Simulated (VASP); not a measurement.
Method: PBEsol GGA, VASP's PBE PAW potentials (set 64) (plane waves; VASP 6.6.1).

VASP input:

**POSCAR**
```
Ga4BiAs3
1
    4.1196685438     0.0000000000     0.0000000000
    0.0000000000     4.1330392272     5.8174189831
    0.0000000000    -4.1330392272     5.8174189831
Ga Bi As
4 1 3
Direct
  0.5000000000   0.3607197770   0.3607197770
  0.0000000000   0.3670129188   0.8944974911
  0.0000000000   0.8944974911   0.3670129188
  0.5000000000   0.8761311053   0.8761311053
  0.0000000000   0.5014554337   0.5014554337
  0.0000000000   0.0003180980   0.0003180980
  0.5000000000   0.9996517526   0.5002134233
  0.5000000000   0.5002134233   0.9996517526
```

File KPOINTS:
```
Automatic mesh
0
Gamma
  6 4 4
0 0 0
```

INCAR:
```
ALGO = Normal
EDIFF = 1E-7
ENCUT = 400
GGA = PS
ISIF = 2
ISMEAR = -5
LASPH = T
LCHARG = T
LEFG = T
LMAXMIX = 4
LORBIT = 11
LREAL = F
LWAVE = F
NEDOS = 601
NELM = 100
PREC = Accurate
SYSTEM = Ga4BiAs3
```

POTCAR, in this order: Ga_d Bi_d As (PBE.64 set). Program: vasp_std.

Question: What does the run give for the energy per atom (σ→0), largest force?

Answer: 
```json
{
  "energy per atom (σ→0)": "-4.296 eV/atom",
  "largest_force": "0.075 eV/Å"
}
```

### OSZICAR
```
...
DAV:   9    -0.343649946134E+02   -0.97721E-03   -0.16880E-02  3302   0.140E+00    0.987E-02
DAV:  10    -0.343652733280E+02   -0.27871E-03   -0.32380E-03  3856   0.442E-01    0.612E-02
DAV:  11    -0.343654361787E+02   -0.16285E-03   -0.79343E-04  3220   0.253E-01    0.152E-02
DAV:  12    -0.343654538010E+02   -0.17622E-04   -0.10210E-04  3928   0.848E-02    0.648E-03
DAV:  13    -0.343654561236E+02   -0.23226E-05   -0.21777E-05  3416   0.333E-02    0.377E-03
DAV:  14    -0.343654566139E+02   -0.49036E-06   -0.48208E-06  3176   0.179E-02    0.153E-03
DAV:  15    -0.343654566279E+02   -0.14001E-07   -0.85682E-07  3469   0.640E-03
   1 F= -.34365457E+02 E0= -.34365457E+02  d E =0.000000E+00
```

The structure comes from a computed database's Ga4BiAs3 entry (Amm2); how it stands against other phases isn't given here. It was relaxed first, which changed the volume by -5 %.
